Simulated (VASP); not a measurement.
These are PBE GGA, VASP's PBE PAW potentials (set 64) (plane waves; VASP) values and carry that method's errors.

Input for VASP

**POSCAR**
```
HfSi2
1
    1.8390710000    -7.3586900000     0.0000000000
    1.8390710000     7.3586900000     0.0000000000
    0.0000000000     0.0000000000     3.6799880000
Hf Si
2 4
Direct
  0.8942600000   0.1057400000   0.2500000000
  0.1057400000   0.8942600000   0.7500000000
  0.2502100000   0.7497900000   0.2500000000
  0.7497900000   0.2502100000   0.7500000000
  0.4471700000   0.5528300000   0.7500000000
  0.5528300000   0.4471700000   0.2500000000
```

File KPOINTS:
```
Regular mesh
0
G
 6 6 6
```

**INCAR**
```
! general
SYSTEM  = HfSi2
PREC    = Accurate
ENCUT   = 345
LREAL   = .FALSE.
LASPH   = .TRUE.

! electronic loop
EDIFF   = 1E-6
NELM    = 100
ALGO    = Normal
LMAXMIX = 6

! smearing
ISMEAR  = -1
SIGMA   = 0.1

! functional
GGA     = PE

! ions
ISIF    = 2

! output
LWAVE   = .FALSE.
LCHARG  = .FALSE.
```

POTCAR, in this order: Hf_pv Si (PBE.64 set). Program: vasp_std.

The resulting files:

**OSZICAR**
```
       N       E                     dE             d eps       ncg     rms          rms(c)
DAV:   1     0.965536941154E+02    0.96554E+02   -0.14502E+04  2384   0.108E+03
DAV:   2    -0.395904743672E+02   -0.13614E+03   -0.13271E+03  2780   0.250E+02
DAV:   3    -0.462753252437E+02   -0.66849E+01   -0.65708E+01  2976   0.410E+01
DAV:   4    -0.463847766068E+02   -0.10945E+00   -0.10905E+00  2808   0.606E+00
DAV:   5    -0.463869396296E+02   -0.21630E-02   -0.21607E-02  2952   0.721E-01    0.626E+01
DAV:   6    -0.450456743689E+02    0.13413E+01   -0.44573E+00  2636   0.916E+00    0.397E+01
DAV:   7    -0.449802404599E+02    0.65434E-01   -0.13624E+00  2768   0.615E+00    0.383E+00
DAV:   8    -0.449267090465E+02    0.53531E-01   -0.35549E-01  2720   0.285E+00    0.107E+00
DAV:   9    -0.449280105281E+02   -0.13015E-02   -0.21631E-02  2860   0.804E-01    0.637E-01
DAV:  10    -0.449274969653E+02    0.51356E-03   -0.32465E-03  2772   0.242E-01    0.368E-01
DAV:  11    -0.449275015953E+02   -0.46301E-05   -0.20602E-04  2842   0.768E-02    0.530E-02
DAV:  12    -0.449274992232E+02    0.23721E-05   -0.98424E-06  2890   0.176E-02    0.984E-03
DAV:  13    -0.449274986847E+02    0.53855E-06   -0.24337E-06  2234   0.901E-03
   1 F= -.44927499E+02 E0= -.44900906E+02  d E =-.531863E-01
```

OUTCAR:
```
------------------------ aborting loop because EDIFF is reached ----------------------------------------
  FORCE on cell =-STRESS in cart. coord.  units (eV):
  Direction    XX          YY          ZZ          XY          YZ          ZX
  --------------------------------------------------------------------------------------
  Total       -0.2917601     -1.0824228     -1.3651387      0.0000000      0.0000000      0.0000000
  in kB       -4.6931136    -17.4113373    -21.9589701      0.0000000      0.0000000      0.0000000
  external PRESSURE =     -14.6878070 kB  Pullay stress =       0.0000000 kB
  volume of cell :       99.60
      direct lattice vectors                 reciprocal lattice vectors
     1.839071000 -7.358690000  0.000000000     0.271876398 -0.067946876  0.000000000
     1.839071000  7.358690000  0.000000000     0.271876398  0.067946876  0.000000000
     0.000000000  0.000000000  3.679988000     0.000000000  0.000000000  0.271740017
  FREE ENERGIE OF THE ION-ELECTRON SYSTEM (eV)
  ---------------------------------------------------
  free  energy   TOTEN  =       -44.9274986847 eV

  energy  without entropy=      -44.8743123686  energy(sigma->0) =      -44.90090553
```
(Selected blocks of OUTCAR.)

File OUTCAR:
```
 val. band max:        8.1553573631   @ k =   0.0000   0.0000   0.5000

 cond. band min:       8.1733181909   @ k =  -0.1667   0.1667   0.5000


 Fermi energy:         8.1634039066

 k-point     1 :       0.0000    0.0000    0.0000
  band No.  band energies     occupation
      1     -22.7115      2.00000
      2     -22.6206      2.00000
      3     -22.6069      2.00000
      4     -22.6062      2.00000
      5     -22.5873      2.00000
      6     -22.5618      2.00000
      7      -4.4701      2.00000
      8      -2.5659      2.00000
      9      -0.2811      2.00000
     10       4.4335      2.00000
     11       4.9839      2.00000
     12       5.0701      2.00000
     13       5.3512      2.00000
     14       5.5314      2.00000
     15       5.6037      2.00000
     16       5.6736      2.00000
     17       5.7256      2.00000
     18       8.0140      1.63330
     19       9.3860      0.00001
     20       9.5456      0.00000
     21       9.7908      0.00000
     22      10.0955      0.00000

 k-point     2 :       0.1667    0.0000    0.0000
  band No.  band energies     occupation
      1     -22.7061      2.00000
      2     -22.6523      2.00000
      3     -22.6363      2.00000
      4     -22.6041      2.00000
      5     -22.5843      2.00000
      6     -22.5592      2.00000
      7      -4.1240      2.00000
      8      -2.4763      2.00000
      9       0.1689      2.00000
     10       2.9853      2.00000
     11       4.0665      2.00000
     12       5.0723      2.00000
     13       5.0919      2.00000
     14       5.3876      2.00000
     15       5.5596      2.00000
     16       6.1448      2.00000
     17       6.4159      2.00000
     18       8.5183      0.05590
     19       8.5498      0.04111
     20       9.4033      0.00001
     21       9.4490      0.00001
     22       9.8118      0.00000

 k-point     3 :       0.3333    0.0000    0.0000
  band No.  band energies     occupation
      1     -22.7156      2.00000
...
```

At this cut-off the stress carries a Pulay error, which pulls relaxed volumes low. Unless said otherwise, spin-orbit coupling is left out, though it shifts the bands of the heavy elements here.

The structure comes from a computed database's HfSi2 entry; how it stands against other phases isn't given here. The cell was not relaxed at this level. The run is one of a series of settings (ENCUT = 345 against the base run), some of them coarse on purpose.
